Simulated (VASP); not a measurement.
OSZICAR of a VASP run on HfB₂ (AlB2 type):

OSZICAR:
```
       N       E                     dE             d eps       ncg     rms          rms(c)
DAV:   1     0.334785048480E+02    0.33479E+02   -0.92979E+03  1920   0.146E+03
DAV:   2    -0.281414163430E+02   -0.61620E+02   -0.57779E+02  2452   0.266E+02
DAV:   3    -0.300833057669E+02   -0.19419E+01   -0.19087E+01  2516   0.352E+01
DAV:   4    -0.300994128519E+02   -0.16107E-01   -0.16104E-01  2332   0.336E+00
DAV:   5    -0.300995696180E+02   -0.15677E-03   -0.15675E-03  2508   0.270E-01    0.587E+01
DAV:   6    -0.279685935121E+02    0.21310E+01   -0.46791E+00  2280   0.147E+01    0.421E+01
DAV:   7    -0.279331783397E+02    0.35415E-01   -0.18306E+00  2416   0.946E+00    0.108E+01
DAV:   8    -0.278466460982E+02    0.86532E-01   -0.58963E-01  2268   0.552E+00    0.195E+00
DAV:   9    -0.278410421793E+02    0.56039E-02   -0.40789E-02  2216   0.162E+00    0.295E-01
DAV:  10    -0.278409333193E+02    0.10886E-03   -0.10927E-03  2340   0.300E-01    0.385E-01
DAV:  11    -0.278409347220E+02   -0.14027E-05   -0.10217E-04  2320   0.816E-02    0.202E-01
DAV:  12    -0.278409308774E+02    0.38446E-05   -0.91568E-06  2328   0.265E-02    0.268E-02
DAV:  13    -0.278409310326E+02   -0.15516E-06   -0.34274E-07  1304   0.604E-03
   1 F= -.26082570E+02 E0= -.26082533E+02  d E =-.260826E+02
```

Which electronic solver shows in the log?

It is blocked Davidson (ALGO = Normal, or the opening steps of other solvers). The INCAR had ALGO = Normal.

Can the final energy be trusted as converged?

The run converged. It stopped with EDIFF = 1E-6, NELM = 100, NSW = 40 and EDIFFG = -0.02 after 1 ionic step (PBEsol GGA, plane waves, VASP's PBE PAW potentials (set 64)).

The compound is HfB2 in the AlB2 type structure. This run is itself a relaxation under an external pressure of 10 GPa (PSTRESS = 100), started from a cell already relaxed at that pressure. F and E0 in the last line therefore include the pressure–volume term and are enthalpies; the electronic energy is that of the last DAV line, -27.8409 eV.
